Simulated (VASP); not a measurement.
Calculation: PBEsol GGA, VASP's PBE PAW potentials (set 64) (plane waves; VASP 6.6.1).

A VASP calculation is set up with these files.

**KPOINTS**
```
Regular mesh
0
Gamma
14 14 12
0 0 0
```

POSCAR:
```
HfS
1
    3.3523975287     0.0000000000     0.0000000000
   -1.6761987644     2.9032612323     0.0000000000
    0.0000000000     0.0000000000     3.4070966676
Hf S
1 1
Direct
  0.0000000000   0.0000000000   0.0000000000
  0.6666670000   0.3333330000   0.5000000000
```

### INCAR
```
SYSTEM = HfS
PREC = Accurate; ENCUT = 400; LREAL = .FALSE.
LASPH = .TRUE.
EDIFF = 1E-7; NELM = 100; ALGO = Normal
LMAXMIX = 6
ISMEAR = -5
GGA = PS
ISIF = 2
LWAVE = .FALSE.; LCHARG = .TRUE.; LORBIT = 11
NEDOS = 601
```

POTCAR, in this order: Hf_pv S (PBE.64 set). Program: vasp_std.

Problem. What will the output report for the number of irreducible k-points (NKPTS), number of bands (NBANDS), largest plane-wave count, number of space-group operations, FFT grid (NGX, NGY, NGZ)?

Solution. 
```
Item                                           Value
--------------------------------------  ------------
number of irreducible k-points (NKPTS)           168
number of bands (NBANDS)                          12
largest plane-wave count                         623
number of space-group operations                  12
FFT grid (NGX, NGY, NGZ)                24 × 24 × 24
```

The structure comes from a computed database's HfS entry (P-6m2); how it stands against other phases isn't given here. It was relaxed first.
